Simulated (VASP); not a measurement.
# CdAg (P4/mmm) in VASP: further runs

The runs below take CdAg through single point, relaxation of cell and atoms, with PBEsol.

All numbers are computed with VASP 6.6.1; they aren't measurements. Logs are shortened: lines on timing, memory, paths and dates and some standing lists are left out, and cuts for length are marked.

**1. The cell of the first run**

It takes space group P4/mmm (No. 123, tetragonal). The conventional cell has a = 2.978 Å, b = 2.978 Å, c = 4.080 Å, α = 90.00°, β = 90.00°, γ = 90.00°. Within 3.9 Å of Cd (site symmetry 4/mmm) lie 8 Ag at 2.93 Å and 4 Cd at 2.98 Å. Within 3.9 Å of Ag (site symmetry 4/mmm) lie 8 Cd at 2.93 Å and 4 Ag at 2.98 Å.

**2. Single point, PBEsol**

Contents of INCAR:

```
SYSTEM = CdAg
  PREC = Accurate
  ENCUT = 500
  EDIFF = 1E-6
  ISMEAR = -1
  SIGMA = 0.1
  LREAL = .FALSE.
  LASPH = .TRUE.
  NELM = 120
  ALGO = Normal
  ISIF = 2
  LWAVE = .FALSE.
  LCHARG = .FALSE.
  GGA = PS
  NBANDS = 31
  GGA_COMPAT = .FALSE.
```

Contents of KPOINTS:

```
regular mesh
0
G
  6 6 6
  0 0 0
```

Contents of POSCAR:

```
CdAg
1.0
    4.0801056502      0.0000000000      0.0000000000
    0.0000000000      4.2117354387      0.0000000000
    0.0000000000      0.0000000000      4.2117354387
Cd Ag
2 2
Direct
    0.0000000000      0.0000000000      0.0000000000
    0.0000000000      0.5000000000      0.5000000000
    0.5000000000      0.0000000000      0.5000000000
    0.5000000000      0.5000000000      0.0000000000
```

Potentials or basis: VASP PAW PBE potentials, release 64 (Cd, Ag).

Command:

```sh
$ cat potpaw_PBE.64/Cd/POTCAR potpaw_PBE.64/Ag/POTCAR > POTCAR
$ mpirun -np 1 vasp_std > vasp.out
```

OUTCAR:

```text
SYSTEM = CdAg
   PREC = Accurate
   ENCUT = 500
   EDIFF = 1E-6
   ISMEAR = -1
   LREAL = .FALSE.
   LASPH = .TRUE.
   NELM = 120
   ISIF = 2
   GGA = PS

 ion  position               nearest neighbor table
   1  0.000  0.000  0.000-   3 2.93   4 2.93   3 2.93   4 2.93   3 2.93   4 2.93   3 2.93   4 2.93
                             2 2.98   2 2.98   2 2.98   2 2.98
   2  0.000  0.500  0.500-   3 2.93   4 2.93   4 2.93   3 2.93   3 2.93   4 2.93   4 2.93   3 2.93
                             1 2.98   1 2.98   1 2.98   1 2.98
   3  0.500  0.000  0.500-   1 2.93   2 2.93   1 2.93   2 2.93   1 2.93   2 2.93   1 2.93   2 2.93
                             4 2.98   4 2.98   4 2.98   4 2.98
   4  0.500  0.500  0.000-   1 2.93   2 2.93   2 2.93   1 2.93   1 2.93   2 2.93   2 2.93   1 2.93
                             3 2.98   3 2.98   3 2.98   3 2.98
[... 7 lines left out ...]
 A1 = (   0.0000000000,   4.2117354387,   0.0000000000)
 A2 = (   0.0000000000,   0.0000000000,   4.2117354387)
 A3 = (   4.0801056502,   0.0000000000,   0.0000000000)

Analysis of symmetry for initial positions (statically):
=====================================================================
 Subroutine PRICEL returns following result:

  LATTYP: Found a simple tetragonal cell.
 ALAT       =     2.9781466893
 C/A-ratio  =     1.3700150046

  Lattice vectors:

 A1 = (   0.0000000000,   2.1058677193,  -2.1058677193)
 A2 = (   0.0000000000,   2.1058677193,   2.1058677193)
 A3 = (   4.0801056502,   0.0000000000,   0.0000000000)

   2 primitive cells build up your supercell.

 Routine SETGRP: Setting up the symmetry group for a
 simple tetragonal supercell.

 Subroutine GETGRP returns: Found 16 space group operations
 (whereof 16 operations were pure point group operations)
 out of a pool of 16 trial point group operations.

The static configuration has the point symmetry D_4h.

Analysis of symmetry for dynamics (positions and initial velocities):
=====================================================================
 Subroutine PRICEL returns following result:

  LATTYP: Found a simple tetragonal cell.
 ALAT       =     2.9781466893
 C/A-ratio  =     1.3700150046

  Lattice vectors:

 A1 = (   0.0000000000,   2.1058677193,  -2.1058677193)
 A2 = (   0.0000000000,   2.1058677193,   2.1058677193)
 A3 = (   4.0801056502,   0.0000000000,   0.0000000000)

   2 primitive cells build up your supercell.

 Routine SETGRP: Setting up the symmetry group for a
 simple tetragonal supercell.

 Subroutine GETGRP returns: Found 16 space group operations
 (whereof 16 operations were pure point group operations)
 out of a pool of 16 trial point group operations.

The dynamic configuration has the point symmetry D_4h.

[... 100 lines left out ...]
   EDIFFG = 0.1E-04   stopping-criterion for IOM
   NSW    =      0    number of steps for IOM
   IBRION =     -1    ionic relax: 0-MD 1-quasi-New 2-CG
   NFREE  =      0    steps in history (QN), initial steepest desc. (CG)
   ISIF   =      2    stress and relaxation
   ISYM   =      2    0-nonsym 1-usesym 2-fastsym
   POTIM  = 0.5000    time-step for ionic-motion
   TEBEG  =    0.0;   TEEND  =   0.0 temperature during run
   PSTRESS=    0.0 pullay stress
   NELECT =      46.0000    total number of electrons
   NUPDOWN=      -1.0000    fix difference up-down
   EMIN   =  10.00;   EMAX   =-10.00  energy-range for DOS
   EFERMI =   0.00;   METHOD = LEGACY
   ISMEAR =    -1;   SIGMA  =   0.10  broadening in eV -4-tet -1-fermi 0-gaus
   EFERMI_NEDOS =   21; number of points for ismear=-14 and -15
   IALGO  =     38    algorithm
   IMIX   =      4    mixing-type and parameters
     AMIX     =   0.40;   BMIX     =  1.00
     AMIX_MAG =   1.60;   BMIX_MAG =  1.00
  volume/ion in A,a.u.               =      18.09       122.10
  Fermi-wavevector in a.u.,A,eV,Ry     =   1.407547  2.659878 26.955708  1.981189
  Thomas-Fermi vector in A             =   2.529795
   LORBIT       =      0    0 simple, 1 ext, 2 COOP (PROOUT), +10 PAW based schemes
   GGA     = PS    functional components
   LHFCALC =     F    Hartree Fock is set to
   AEXX    =    0.0000 exact exchange contribution
   IVDW    =     0    specifies the selected vdW correction
   LEPSILON=     F    determine dielectric tensor
   LRPA    =     F    only Hartree local field effects (RPA)
 non-spin polarized calculation
  energy-cutoff  :      500.00
  volume of cell :       72.38
 maximum number of plane-waves:      1864
 NGX is ok and might be reduce to    30
   NGX = 15   NGY = 15   NGZ = 15

 number of electron      46.0000007 magnetization

 Free energy of the ion-electron system (eV)
  ---------------------------------------------------
  ext. energy  EPLUGINS =         0.00000000
  ---------------------------------------------------
  free energy    TOTEN  =        -9.33925360 eV

  energy without entropy =       -9.31632115  energy(sigma->0) =       -9.32778737

 E-fermi :   5.8551     XC(G=0): -12.1391

 val. band max:        5.8309392359   @ k =   0.0000   0.3333   0.1667
 cond. band min:       5.9041629528   @ k =   0.3333   0.1667   0.0000
 fundamental gap:      0.0732237169
 Fermi energy:         5.8550882972

 k-point     1 :       0.0000    0.0000    0.0000
  band No.  band energies     occupation
      1      -3.9233      2.00000
      2      -3.9215      2.00000
      3      -3.7004      2.00000
      4      -3.5384      2.00000
      5      -3.5384      2.00000
      6      -3.0913      2.00000
[... 805 lines left out ...]
     30      15.2314      0.00000
     31      16.7862      0.00000

 [... further k-points ...]

------------------------ aborting loop because EDIFF is reached ----------------------------------------

  FORCE on cell =-STRESS in cart. coord.  units (eV):
  Direction    XX          YY          ZZ          XY          YZ          ZX
  --------------------------------------------------------------------------------------
  -------------------------------------------------------------------------------------
  Total        0.1363390      0.0994617      0.0994617      0.0000000      0.0000000      0.0000000
  in kB        3.0181248      2.2017745      2.2017745      0.0000000      0.0000000      0.0000000
  external PRESSURE =       2.4738913 kB  Pullay stress =       0.0000000 kB

 VOLUME and BASIS-vectors are now :
 -----------------------------------------------------------------------------
  energy-cutoff  :      500.00
  volume of cell :       72.38
      direct lattice vectors                 reciprocal lattice vectors
     4.080105650  0.000000000  0.000000000     0.245091693  0.000000000  0.000000000
     0.000000000  4.211735439  0.000000000     0.000000000  0.237431817  0.000000000
     0.000000000  0.000000000  4.211735439     0.000000000  0.000000000  0.237431817

 POSITION                                       TOTAL-FORCE (eV/Angst)
 -----------------------------------------------------------------------------------
      0.00000      0.00000      0.00000        -0.000000      0.000000     -0.000000
      0.00000      2.10587      2.10587        -0.000000     -0.000000     -0.000000
      2.04005      0.00000      2.10587         0.000000      0.000000      0.000000
      2.04005      2.10587      0.00000         0.000000      0.000000     -0.000000
 -----------------------------------------------------------------------------------
    total drift:                                0.000000      0.000000     -0.000000

  FREE ENERGIE OF THE ION-ELECTRON SYSTEM (eV)
  ---------------------------------------------------
  free  energy   TOTEN  =        -9.3392536003 eV

  energy  without entropy=       -9.3163211451  energy(sigma->0) =       -9.32778737
```

OSZICAR:

```text
N       E                     dE             d eps       ncg     rms          rms(c)
DAV:   1     0.347971161691E+03    0.34797E+03   -0.24161E+04  2504   0.147E+03
DAV:   2    -0.105442360321E+01   -0.34903E+03   -0.33251E+03  2627   0.377E+02
DAV:   3    -0.102564111869E+02   -0.92020E+01   -0.91656E+01  2809   0.718E+01
DAV:   4    -0.102851268031E+02   -0.28716E-01   -0.28712E-01  2704   0.383E+00
DAV:   5    -0.102853192377E+02   -0.19243E-03   -0.19243E-03  2914   0.317E-01    0.980E+00
DAV:   6    -0.940913166583E+01    0.87619E+00   -0.28564E+00  2613   0.146E+01    0.626E+00
DAV:   7    -0.935373694413E+01    0.55395E-01   -0.10114E-01  2732   0.375E+00    0.383E+00
DAV:   8    -0.933963449186E+01    0.14102E-01   -0.25333E-02  2725   0.121E+00    0.438E-01
DAV:   9    -0.933925216925E+01    0.38232E-03   -0.27078E-03  2781   0.550E-01    0.144E-01
DAV:  10    -0.933925133826E+01    0.83099E-06   -0.18834E-04  2837   0.120E-01    0.340E-02
DAV:  11    -0.933925358807E+01   -0.22498E-05   -0.20883E-05  2753   0.572E-02    0.105E-02
DAV:  12    -0.933925360034E+01   -0.12268E-07   -0.13760E-06  2189   0.118E-02
   1 F= -.93392536E+01 E0= -.93277874E+01  d E =-.229325E-01
```

Run time: 29 s. Hardware: 1 thread of Intel Xeon 6975P-C (Granite Rapids), shared host; peak memory 0.22 GiB.

Results:

```
Free energy            : -9.3393 eV
Pressure               : 0.2 GPa
Band gap on the k mesh : zero (band 23 reaches 9.41 eV, above the bottom of band 24 at 3.51 eV)
```

Caveat: the PAW data sets were made with another functional, which shifts forces and pressure a little.

**3. Relaxation of cell and atoms, PBEsol**

This run uses another cell than the first one, of 19.26 Å³/atom, 1.064 times its volume.

Contents of INCAR:

```
PREC = Accurate
ENCUT = 500
EDIFF = 1E-7
ISMEAR = -1
SIGMA = 0.1
LREAL = F
LASPH = T
NELM = 120
ALGO = Normal
ISIF = 3
LWAVE = F
LCHARG = F
GGA = PS
IBRION = 2
NSW = 80
EDIFFG = -0.02
GGA_COMPAT = F
NELMIN = 4
```

Contents of KPOINTS:

```
regular mesh
0
Gamma
  6 6 6
```

Contents of POSCAR:

```
CdAg
1.0
    4.2550000000      0.0000000000      0.0000000000
    0.0000000000      4.2550000000      0.0000000000
    0.0000000000      0.0000000000      4.2550000000
Cd Ag
2 2
Direct
    0.0000000000      0.0000000000      0.0000000000
    0.0000000000      0.5000000000      0.5000000000
    0.5000000000      0.0000000000      0.5000000000
    0.5000000000      0.5000000000      0.0000000000
```

Potentials or basis: VASP PAW PBE potentials, release 64 (Cd, Ag).

Command:

```sh
$ cat potpaw_PBE.64/Cd/POTCAR potpaw_PBE.64/Ag/POTCAR > POTCAR
$ mpirun -np 1 vasp_std > vasp.out
```

Wall time 82 s (1 thread of Intel Xeon 6975P-C (Granite Rapids), shared host); peak memory 0.23 GiB.

The run converged. Its results:

* Free energy: -9.3406 eV
* Relaxed volume: 18.12 Å³/atom
* Relaxed cell: a = 4.079 Å, b = 4.216 Å, c = 4.216 Å, α = 90.00°, β = 90.00°, γ = 90.00°
* Space group after relaxing (to 0.05 Å): P4/mmm (No. 123)
* Energy gained by relaxing: 20.3 meV/atom
* Ionic steps: 5
* Pressure after relaxing: 0.1 GPa
* Band gap on the k mesh: zero (band 23 reaches 9.38 eV, above the bottom of band 24 at 3.50 eV)

Stress tensor (GPa, compression positive):
```
0.16 0.00 0.00
0.00 0.04 0.00
0.00 0.00 0.04
```

Step by step:
```
step  energy change (eV)  largest force (eV/Å)  pressure (GPa)  volume (Å³)
   1              0.0000                0.0000           -4.84        77.04
   2             -0.0623                0.0000            2.61        70.73
   3             -0.0756                0.0000            0.12        72.47
   4             -0.0786                0.0000            0.10        72.48
   5             -0.0813                0.0000            0.08        72.49
```

Final structure:
```
CELL_PARAMETERS angstrom
4.07939 0.00000 0.00000
0.00000 4.21554 0.00000
0.00000 0.00000 4.21554
ATOMIC_POSITIONS crystal
Cd 0.00000 0.00000 0.00000
Cd 0.00000 0.50000 0.50000
Ag 0.50000 0.00000 0.50000
Ag 0.50000 0.50000 0.00000
```

Levels at points of the mesh, in eV from the Fermi level:
| k point | band 20 | band 21 | band 22 | band 23 | band 24 | band 25 | band 26 | band 27 |
| --- | --- | --- | --- | --- | --- | --- | --- | --- |
| (0.00, 0.00, 0.00) | -3.91 | -3.39 | -0.19 | -0.19 | 0.39 | 3.51 | 4.25 | 4.73 |
| (0.50, 0.00, 0.00) | -4.28 | -3.95 | -3.39 | 3.34 | 3.63 | 3.63 | 4.17 | 4.17 |
| (0.00, 0.50, 0.00) | -4.42 | -4.40 | -4.40 | 3.54 | 3.54 | 4.17 | 4.17 | 4.61 |
| (0.50, 0.50, 0.00) | -4.61 | -2.44 | -2.44 | -2.34 | -2.34 | 6.26 | 6.26 | 6.32 |
| (0.00, 0.50, 0.50) | -4.32 | -3.60 | -3.60 | -1.78 | -1.78 | 7.14 | 7.16 | 7.16 |
| (0.50, 0.50, 0.50) | -4.03 | -2.12 | -2.12 | -1.51 | -1.51 | 0.78 | 0.78 | 1.64 |

Caveat: the PAW data sets were made with another functional, which shifts forces and pressure a little.
